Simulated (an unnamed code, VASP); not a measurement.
# CuC2: VASP beside the unnamed code

Wanted: the spread between two codes on one cell, functional and k mesh. The cell is invented: As first built, before any earlier steps moved the atoms: it takes the Si2Ni structure with all of its atoms replaced by other elements, volume scaled by an estimate. It may not be a known or stable phase. The cell comes out of the VASP series on this material, whose earlier steps may have relaxed, scaled or displaced it; both programs get it as it stands.

Program: the unnamed code. Level of theory: plane waves, with VASP 6.6.1 beside it; relaxation of cell and atoms at LDA. Results are calculated unless marked as measured.

**1. The structure**

The structure is cubic, space group Fm-3m (No. 225). The conventional cell has a = 4.694 Å, b = 4.694 Å, c = 4.694 Å, α = 90.00°, β = 90.00°, γ = 90.00°. Cu has 8 C at 2.03 Å nearest. C has 4 Cu at 2.03 Å nearest. As first built, before any earlier steps moved the atoms: sites of the Si2Ni structure (space group 225) filled with other elements, volume scaled by an estimate. Farther neighbours are not listed.

As a file:

```cif
data_structure
_symmetry_space_group_name_H-M 'Fm-3m'
_symmetry_Int_Tables_number 225
_cell_length_a 4.6937
_cell_length_b 4.6937
_cell_length_c 4.6937
_cell_angle_alpha 90.000
_cell_angle_beta 90.000
_cell_angle_gamma 90.000
_cell_volume 103.40
loop_
_atom_site_label
_atom_site_type_symbol
_atom_site_symmetry_multiplicity
_atom_site_Wyckoff_symbol
_atom_site_fract_x
_atom_site_fract_y
_atom_site_fract_z
_atom_site_occupancy
Cu1 Cu 4 a 0.00000 0.00000 0.00000 1
C1 C 8 c 0.25000 0.75000 0.75000 1
```

**2. The unnamed code: relaxation of cell and atoms, LDA**

The unnamed code runs on its default PAW (the set named soft_2) files.

The relaxed volume is the usual yardstick between codes: its relative difference is about their pressure difference at one cell divided by the bulk modulus.

The input, input.yaml:

```yaml
crystal:
  lattice:
    - [0.0, 2.3468404614, 2.3468404614]
    - [2.3468404614, 0.0, 2.3468404614]
    - [2.3468404614, 2.3468404614, 0.0]
  atoms:
    - { symbol: Cu, position: [0.0, 0.0, 0.0] }
    - { symbol: C, position: [0.25, 0.25, 0.25] }
    - { symbol: C, position: [0.75, 0.75, 0.75] }
hamiltonian:
  xc: lda
  pseudopotentials: { kind: paw }
kpoints:
  mp_grid: { grid: [8, 8, 8] }
scf:
  occupations: { method: fermi_dirac, width: 0.05 }
relax:
  f_tol: 0.01
  max_steps: 60
  cell: { stress_tol: 0.05 }
output:
  forces: true
  stress: true
```

The run is started by

```
$ dft run input.yaml --threads 4 --pin off --max-ram 9216MiB --backend cpu --events-out ev --progress --plain --runs-dir out
```

Numbers of over 12 decimals in the logs are rounded to 6 here.

Log:

```text
Engine: dft, x86_64-unknown-linux-gnu
Pseudopotentials: kind: paw
Pseudopotential: Cu, paw, valence charge 19, recommended cutoff 420 eV (normal), Cu.paw
Pseudopotential: C, paw, valence charge 4, recommended cutoff 420 eV (normal), C.paw
Functional definition: SPW92
  exchange = slater_x
  correlation = pw_c
Crystal: 3 atoms, lattice volume = 25.851 Å³
Basis set: ecut = 420 eV, 531 PW (Γ)
Bands: 18, of which v1, the nominal top of the filled ones, is band 14 counted from 1 (13 counted from 0)
Symmetry: 48 space group operations
Space group: Fm-3m (ITA 225), of the structure as read, at distance tolerance 3.0e-5 Å
k-points: 29 of 512
Non-local potential: Cu, projectors of the file, l = 0: 3, l = 1: 2, l = 2: 3, l = 3: 1
Non-local potential: C, projectors of the file, l = 0: 2, l = 1: 2, l = 2: 1
PAW form: soft (Blöchl's): semilocal exchange-correlation on the pseudo side does not see the compensation charge
PAW frozen core: Cu, regenerated for the run's functional, and the local potential with it (the file was generated under x = pbe(κ = 0.804, μ = 0.219515), c = pbe(β = 0.066725))
PAW frozen core: C, regenerated for the run's functional, and the local potential with it (the file was generated under x = pbe(κ = 0.804, μ = 0.219515), c = pbe(β = 0.066725))
PAW one-centre angular grid: Cu, 590 points (default); XC on 64 Gauss nodes
PAW one-centre angular grid: C, 110 points (default); XC on 64 Gauss nodes
Initial density: superposition of atomic densities (neutral atoms: chi_scale 0, normalization atom), corrected by the library's trained network
Initial wavefunctions: pseudopotential atomic-orbital guess
Functional: x = slater, c = lda
SCF iter   1: F=—  HF=-7034.298938 eV  |F-HF|=—  |Δ(HF+E_count)|=         —  Δρ=1.14e-2  dr2=3.65e-2  ethr=1.77e-3  ⟨swp⟩=5.4  Hψ=2168  notcnv=0
preconditioner: auto → LDOS  [metal: Δε(μ)=0.008 eV  Ē_g=10.054 eV  σ=0.050 eV  W_gap=0.04  n_scr=14 (ndim 8)  ℏωp=31.8 eV  f_vac=0.015  D(μ)=3.03/eV (n_scr^D=50)  β→1.0]
SCF iter   2: F=—  HF=-7034.307894 eV  |F-HF|=—  |Δ(HF+E_count)|=   8.96e-3  Δρ=2.72e-2  dr2=1.21e-1  ethr=1.35e-4  ⟨swp⟩=2.1  Hψ=1282  notcnv=0
SCF iter   3: F=—  HF=-7034.292079 eV  |F-HF|=—  |Δ(HF+E_count)|=   1.58e-2  Δρ=1.40e-2  dr2=3.59e-2  ethr=1.35e-4  ⟨swp⟩=2.1  Hψ=795  notcnv=0
SCF iter   4: F=—  HF=-7034.286355 eV  |F-HF|=—  |Δ(HF+E_count)|=   5.72e-3  Δρ=5.30e-4  dr2=1.80e-5  ethr=1.33e-4  ⟨swp⟩=2.6  Hψ=813  notcnv=0
SCF iter   5: F=—  HF=-7034.286385 eV  |F-HF|=—  |Δ(HF+E_count)|=   3.04e-5  Δρ=9.46e-4  dr2=1.59e-4  ethr=6.65e-8  ⟨swp⟩=2.0  Hψ=928  notcnv=0
SCF iter   6: F=—  HF=-7034.286365 eV  |F-HF|=—  |Δ(HF+E_count)|=   2.03e-5  Δρ=9.72e-5  dr2=1.44e-6  ethr=6.65e-8  ⟨swp⟩=2.0  Hψ=800  notcnv=0
SCF iter   7: F=-7034.286364 eV  HF=-7034.286365 eV  |F-HF|=4.78e-8  |Δ(HF+E_count)|=   1.86e-7  Δρ=1.54e-5  dr2=4.24e-8  ethr=3.70e-10  ⟨swp⟩=3.1  Hψ=1830  notcnv=0
SCF 1 converged in 7 iterations: F = -7034.286364 eV  dr2 = 4.24e-8
  greatest PAW one-centre occupation: 1.000 electrons in one spin orbital (limit 2), on the Cu atom at site 0 (counted from 0), in its partial waves of l = 0
relax step   1: F+E_penalty+E_count = -7034.28636446 eV  Δ(F+E_penalty+E_count) = +0.000e0 eV  max|allowed force component| = 5.397e-18 eV/Å  Δτ_max = 0.0000 Å  P = -0.630 GPa  Ω = 25.851 Å³  (7 SCF iters, dr2 threshold 1.00e-7 eV, accepted)
[...]
relax step   2: F+E_penalty+E_count = -7034.28658722 eV  Δ(F+E_penalty+E_count) = -2.228e-4 eV  max|allowed force component| = 4.356e-17 eV/Å  Δτ_max = 0.0000 Å  P = -0.325 GPa  Ω = 25.816 Å³  energy of the carried Pulay correction = +1.186e-4 eV  (5 SCF iters, dr2 threshold 3.00e-7 eV, accepted)
[...]
relax step   3: F+E_penalty+E_count = -7034.28675040 eV  Δ(F+E_penalty+E_count) = -1.632e-4 eV  max|allowed force component| = 4.587e-17 eV/Å  Δτ_max = 0.0000 Å  P = +0.004 GPa  Ω = 25.779 Å³  energy of the carried Pulay correction = +2.446e-4 eV  (5 SCF iters, dr2 threshold 2.64e-7 eV, accepted)
[...]
relax step   4: F+E_penalty+E_count = -7034.28660122 eV  Δ(F+E_penalty+E_count) = +1.492e-4 eV  max|allowed force component| = 4.587e-17 eV/Å  Δτ_max = 0.0000 Å  P = -0.010 GPa  Ω = 25.779 Å³  stress off target by 9.85e-3 GPa  SCF on the basis re-selected at this cell (its energy is not comparable with the rows above)  (5 SCF iters)
basis re-selected at this cell: Δ(F+E_penalty+E_count) = +1.492e-4 eV, ΔP = -0.014 GPa vs the last step (what re-selecting the basis moved, of the pressure what is left beyond the Pulay correction that the steps carried, after the strain that the cell walked since its last selection, with what the two solves' SCF thresholds leave and, on support functions, any second-order correction that the steps lacked; it is no m [...]
SCF converged after 5 iterations
Free energy (F): -7034.286601 eV
Harris-Foulkes:  -7034.286601 eV  (|F-HF|=8.19e-12)
Internal energy: -7034.264101 eV  (E = F + TS)
E sigma→0 (E₀):  -7034.275351 eV
Entropy (-TS):   -0.022500 eV (-7.500 meV/atom)
Fermi energy:    13.289840 eV
--- Per-component energies (eV) ---
  E_band       = -409.346089
  E_kinetic    = 462.177653
  E_local      = -4956.248478  (includes V_loc(G=0)·N_el)
  E_nonlocal   = 439.162032
  E_hartree    = 2158.973403
  E_xc         = -183.868977
  E_vxc        = -233.307590  (∫ρ·V_xc dr)
  E_paw        = -1760.692164  (= ΣΔE_a)
  E_vpaw       = -439.076601  (= ΣTr[D̂ρ^β])
  E_aug_tail   = 0.000384  (compensation charges beyond the density's cutoff)
  E_ewald      = -3194.343279
  E_core_change = 0.575325  (= ΣΔE_core)
  E_smearing   = -0.022500  (= −TS)
  E_closure    = -0.000000  (closes the sum)
  Σ components = -7034.286601   (vs F -7034.286601, Δ=0.00e0)
--- Forces (eV/Å), atoms counted from 1 ---
  atom   1  Cu     0.00000000    -0.00000000     0.00000000
  atom   2  C      0.00000000    -0.00000000    -0.00000000
  atom   3  C     -0.00000000     0.00000000     0.00000000
  max |Σ_I F_I| component: 4.63e-18 eV/Å
--- Stress (GPa, compression-positive) ---
       -0.009850      -0.000000      -0.000000
       -0.000000      -0.009850      -0.000000
       -0.000000      -0.000000      -0.009850
  P = ⅓ Tr σ = -0.0098 GPa (-0.098 kbar)
--- Relaxed structure (3 steps of the walk, 3 accepted, 1 SCFs on fresh bases) ---
  F+E_penalty+E_count = -7034.28660122 eV   max|allowed force component| = 4.587e-17 eV/Å   (the final SCF, on the basis selected at the relaxed cell)
  cell:  # Å, volume = 25.7793 Å³
    - [0, 2.344662, 2.344662]
    - [2.344662, 0, 2.344662]
    - [2.344662, 2.344662, 0]
  atoms:
    - { symbol: Cu, position: [0, 0, 0] }
    - { symbol: C, position: [0.25, 0.25, 0.25] }
    - { symbol: C, position: [0.750000, 0.750000, 0.750000] }
```

Elapsed: 2.2 s, on 4 threads of AMD EPYC 7R43, shared host; peak memory 0.34 GiB; 4.8 s of CPU time.

**3. VASP: relaxation of cell and atoms, LDA**

The same cell, functional (in two slightly different forms), mesh and smearing now go to VASP, with its own data sets and cutoff.

Lines of VASP's logs that name or quote its potential files are left out.

The input, INCAR:

```
SYSTEM = CuC2
PREC = Accurate
ENCUT = 520
EDIFF = 1E-06
NELM = 100
ISMEAR = -1
SIGMA = 0.05
LREAL = .FALSE.
ALGO = Normal
GGA = CA
LORBIT = 11
LWAVE = .FALSE.
LCHARG = .FALSE.
IBRION = 2
NSW = 60
ISIF = 3
EDIFFG = -0.01
```

The input, POSCAR:

```
CuC2
1.0
    0.0000000000      2.3468404614      2.3468404614
    2.3468404614      0.0000000000      2.3468404614
    2.3468404614      2.3468404614      0.0000000000
Cu C
1 2
Direct
    0.0000000000      0.0000000000      0.0000000000
    0.2500000000      0.2500000000      0.2500000000
    0.7500000000      0.7500000000      0.7500000000
```

The input, KPOINTS:

```
Automatic mesh
0
Gamma
8 8 8
0 0 0
```

Potentials, in the order of the species: Cu and C (LDA family, release 64).

The run is started by

```
$ mpirun -np 1 vasp_std
```

Log:

```text
[banner, memory and clock lines left out]
running    1 mpi-ranks, on    1 nodes
 distrk:  each k-point on    1 cores,    1 groups
 distr:  one band on    1 cores,    1 groups

 POSCAR found type information on POSCAR CuC
 POSCAR found :  2 types and       3 ions
 LDA part: xc-table for (Slater(with rela. corr.)+CA(PZ))
 , standard interpolation
 POSCAR, INCAR and KPOINTS ok, starting setup
 FFT: planning ... GRIDC
 FFT: planning ... GRID_SOFT
 FFT: planning ... GRID
 WAVECAR not read
 entering main loop
       N       E                     dE             d eps       ncg     rms          rms(c)
DAV:   1     0.924527718003E+02    0.92453E+02   -0.94364E+03   818   0.204E+03
DAV:   2    -0.136502079697E+02   -0.10610E+03   -0.10030E+03   829   0.320E+02
DAV:   3    -0.234976254994E+02   -0.98474E+01   -0.91347E+01  1052   0.938E+01
DAV:   4    -0.238678779143E+02   -0.37025E+00   -0.36686E+00   881   0.172E+01
DAV:   5    -0.238758468875E+02   -0.79690E-02   -0.79662E-02   929   0.255E+00    0.267E+01
DAV:   6    -0.361235775624E+02   -0.12248E+02   -0.16856E+02   770   0.541E+02    0.224E+01
DAV:   7    -0.195410474958E+02    0.16583E+02   -0.35296E+01   889   0.185E+02    0.950E+00
DAV:   8    -0.179310279128E+02    0.16100E+01   -0.35193E+00  1155   0.692E+01    0.464E+00
DAV:   9    -0.175115467970E+02    0.41948E+00   -0.18180E+00  1115   0.577E+01    0.129E+00
DAV:  10    -0.175278504830E+02   -0.16304E-01   -0.36211E-01  1054   0.840E+00    0.647E-01
DAV:  11    -0.175243620425E+02    0.34884E-02   -0.79174E-03   918   0.845E-01    0.510E-01
DAV:  12    -0.175338956549E+02   -0.95336E-02   -0.73757E-02  1054   0.120E+01    0.955E-01
DAV:  13    -0.175202859771E+02    0.13610E-01   -0.31827E-02   943   0.856E+00    0.352E-02
DAV:  14    -0.175205101670E+02   -0.22419E-03   -0.20400E-03   990   0.946E-01    0.100E-01
DAV:  15    -0.175204108011E+02    0.99366E-04   -0.13084E-04  1092   0.456E-01    0.490E-02
DAV:  16    -0.175203786290E+02    0.32172E-04   -0.61436E-05  1069   0.326E-01    0.103E-02
DAV:  17    -0.175203784716E+02    0.15736E-06   -0.12497E-05   995   0.559E-02    0.413E-03
DAV:  18    -0.175203786357E+02   -0.16408E-06   -0.32915E-07   392   0.137E-02
   1 F= -.17520379E+02 E0= -.17508513E+02  d E =-.175204E+02
 curvature:   0.00 expect dE= 0.000E+00 dE for cont linesearch  0.000E+00
 trial: gam= 0.00000 g(F)=  0.573E-46 g(S)=  0.370E-03 ort = 0.000E+00 (trialstep = 0.100E+01)
 search vector abs. value=  0.370E-03
 bond charge predicted
       N       E                     dE             d eps       ncg     rms          rms(c)
DAV:   1    -0.175257344613E+02   -0.53560E-02   -0.64213E-02   804   0.892E+00    0.685E-01
DAV:   2    -0.175324527918E+02   -0.67183E-02   -0.77162E-02   839   0.136E+01    0.880E-01
DAV:   3    -0.175204541237E+02    0.11999E-01   -0.33812E-02   814   0.887E+00    0.140E-01
DAV:   4    -0.175201413252E+02    0.31280E-03   -0.11309E-03   984   0.793E-01    0.195E-02
DAV:   5    -0.175201390279E+02    0.22973E-05   -0.42226E-05   891   0.799E-02    0.175E-02
DAV:   6    -0.175201341352E+02    0.48927E-05   -0.23139E-06   425   0.904E-02    0.118E-03
DAV:   7    -0.175201344006E+02   -0.26545E-06   -0.25778E-06   592   0.157E-02
   2 F= -.17520134E+02 E0= -.17508029E+02  d E =0.244235E-03
 trial-energy change:    0.000244  1 .order    0.000110   -0.000370    0.000589
 step:   0.2346(harm=  0.3858)  dis= 0.00000  next Energy=   -17.520420 (dE=-0.417E-04)
 bond charge predicted
       N       E                     dE             d eps       ncg     rms          rms(c)
DAV:   1    -0.175236769326E+02   -0.35428E-02   -0.37565E-02   809   0.681E+00    0.532E-01
DAV:   2    -0.175278541088E+02   -0.41772E-02   -0.47559E-02   834   0.105E+01    0.672E-01
DAV:   3    -0.175205447685E+02    0.73093E-02   -0.19438E-02   819   0.691E+00    0.970E-02
DAV:   4    -0.175203857349E+02    0.15903E-03   -0.67675E-04   966   0.438E-01    0.215E-02
DAV:   5    -0.175203804916E+02    0.52434E-05   -0.21724E-05  1136   0.735E-02    0.129E-02
DAV:   6    -0.175203780235E+02    0.24681E-05   -0.13285E-06   377   0.639E-02    0.744E-04
DAV:   7    -0.175203782592E+02   -0.23569E-06   -0.23153E-06   586   0.143E-02
   3 F= -.17520378E+02 E0= -.17508459E+02  d E =0.376485E-06
 curvature:  -0.18 expect dE=-0.189E-05 dE for cont linesearch -0.189E-05
 trial: gam= 0.00000 g(F)=  0.205E-45 g(S)=  0.104E-04 ort =-0.621E-04 (trialstep = 0.847E+00)
 search vector abs. value=  0.104E-04
 reached required accuracy - stopping structural energy minimisation
```

Parts of OUTCAR (step 3):

```text
ion  position               nearest neighbor table
   1  0.000  0.000  0.000-   3 2.03   3 2.03   3 2.03   2 2.03   3 2.03   2 2.03   2 2.03   2 2.03

  LATTYP: Found a face centered cubic cell.
 ALAT       =     4.6936809228

 Subroutine GETGRP returns: Found 48 space group operations
 (whereof 48 operations were pure point group operations)

The static configuration has the point symmetry O_h .

 Found     29 irreducible k-points:

   k-points           NKPTS =     29   k-points in BZ     NKDIM =     29   number of bands    NBANDS=     13

   dimension x,y,z NGX =    28 NGY =   28 NGZ =   28
   dimension x,y,z NGXF=    56 NGYF=   56 NGZF=   56

   ENCUT  =  520.0 eV  38.22 Ry    6.18 a.u.   6.17  6.17  6.17*2*pi/ulx,y,z

   NELECT =      19.0000    total number of electrons

 k-points in reciprocal lattice and weights: Automatic mesh
   0.00000000  0.00000000  0.00000000       0.002
   0.12500000  0.00000000  0.00000000       0.016
   0.25000000  0.00000000  0.00000000       0.016
   0.37500000  0.00000000  0.00000000       0.016
   0.50000000  0.00000000  0.00000000       0.008
   0.12500000  0.12500000  0.00000000       0.012
   0.25000000  0.12500000  0.00000000       0.047
   0.37500000  0.12500000  0.00000000       0.047
   0.50000000  0.12500000  0.00000000       0.047
[...]
-0.37500000  0.50000000  0.12500000       0.023
  -0.25000000  0.50000000  0.25000000       0.012

 average (electrostatic) potential at core
       1 -66.2233       2 -52.8125       3 -52.8125

 E-fermi :   7.6204

 k-point     1 :       0.0000    0.0000    0.0000
  band No.  band energies     occupation
    ...
      3       0.7650      2.00000
      4       0.7650      2.00000
      5       3.0706      2.00000
      6       3.0706      2.00000
      7       3.4738      2.00000
      8       8.7096      0.00000
      9       8.7096      0.00000
     10       8.7096      0.00000
     11       9.9335      0.00000
     12       9.9335      0.00000
    ...

 k-point     2 :       0.1250    0.0000    0.0000
  band No.  band energies     occupation
    ...
      4       0.8690      2.00000
      5       3.0260      2.00000
      6       3.0260      2.00000
      7       4.1001      2.00000
      8       7.6402      0.80499
      9       8.3539      0.00000
     10       8.3539      0.00000
     11       9.8098      0.00000
     12       9.8098      0.00000
     13      10.0546      0.00000

 k-point     3 :       0.2500    0.0000    0.0000
  band No.  band energies     occupation
    ...
      6       2.9698      2.00000
      7       4.4705      2.00000
      8       6.6573      2.00000
      9       7.5011      1.83162
     10       7.5011      1.83162
     11       9.5596      0.00000
     12       9.5596      0.00000
     13       9.7205      0.00000

  Total       -0.0146886     -0.0146886     -0.0146886      0.0000000     -0.0000000      0.0000000
  in kB       -0.9094542     -0.9094542     -0.9094542      0.0000000     -0.0000000      0.0000000
  external PRESSURE =      -0.9094542 kB  Pullay stress =       0.0000000 kB

  energy-cutoff  :      520.00
  volume of cell :       25.88
      direct lattice vectors                 reciprocal lattice vectors
     0.000000000  2.347616080  2.347616080    -0.212982014  0.212982014  0.212982014
     2.347616080  0.000000000  2.347616080     0.212982014 -0.212982014  0.212982014
     2.347616080  2.347616080  0.000000000     0.212982014  0.212982014 -0.212982014

 POSITION                                       TOTAL-FORCE (eV/Angst)
 -----------------------------------------------------------------------------------
      0.00000      0.00000      0.00000         0.000000     -0.000000      0.000000
      1.17381      1.17381      1.17381         0.000000      0.000000      0.000000
      3.52142      3.52142      3.52142        -0.000000     -0.000000     -0.000000
 -----------------------------------------------------------------------------------
    total drift:                               -0.000000     -0.000000      0.000000

  FREE ENERGIE OF THE ION-ELECTRON SYSTEM (eV)
  ---------------------------------------------------
  free  energy   TOTEN  =       -17.5203782592 eV

  energy  without entropy=      -17.4965391269  energy(sigma->0) =      -17.50845869

 reached required accuracy - stopping structural energy minimisation

 total charge
# of ion       s       p       d       tot
------------------------------------------
    1        0.522   0.791   9.075  10.388
    2        0.955   1.218   0.000   2.173
    3        0.955   1.218   0.000   2.173
--------------------------------------------------
tot          2.431   3.228   9.075  14.734

[... 3 further parts left out ...]
```

The run keeps the 48 symmetry operations of its start, so it cannot find a distortion of lower symmetry.

**4. Comparison**

Known differences besides the PAW data sets themselves: the two LDA forms differ slightly; both relaxations stop at a tolerance, which leaves soft axes loose, and VASP keeps its plane-wave basis; the data sets hold 27 valence electrons in the unnamed code (default PAW (the set named soft_2) files) and 19 in VASP; the cutoff is 420 eV in the unnamed code and 520 eV in VASP; the unnamed code makes its cores anew for this functional, VASP keeps those of its LDA data sets; the unnamed code adds a Pulay correction to the stress that steers its cell, VASP none. Total energies have different zeros and are not compared.

Both answers:

```csv
quantity,unnamed code,VASP,difference
volume (Å³),25.78,25.88,-0.38 %
"edge a after relaxation, in the typed setting (Å)",3.316,3.320,-0.12 %
```

The walks stopped with -0.01 GPa left in the unnamed code and -0.09 GPa in VASP; each walk ends within a tolerance, so the volume difference is uncertain by about these residues over the bulk modulus, most in soft cells.

**5. Results**

```yaml
difference_in_volume_relaxation_of_cell_and_atoms_lda: -0.38 %
```

What this shows: The difference in volume is -0.38 % (relaxation of cell and atoms, LDA), within the 1.2 % picked in this series as the mark of a large difference, as far as the stopping tolerances let one tell. How closely two codes agree says nothing of how well the functional describes the real material.

[Lines on the potential files, build, host, timing and source positions are cut from VASP's logs without a mark.]

[Logs are printed without paths, hosts, clocks, repeated set-up lines and the standing remarks that a program may print on its own settings, such as how far it seeks lower states.]

[Hosts, paths, dates, database ids (printed as entryN), source tags and the programs' standing remarks are cut or masked in the printed files.]
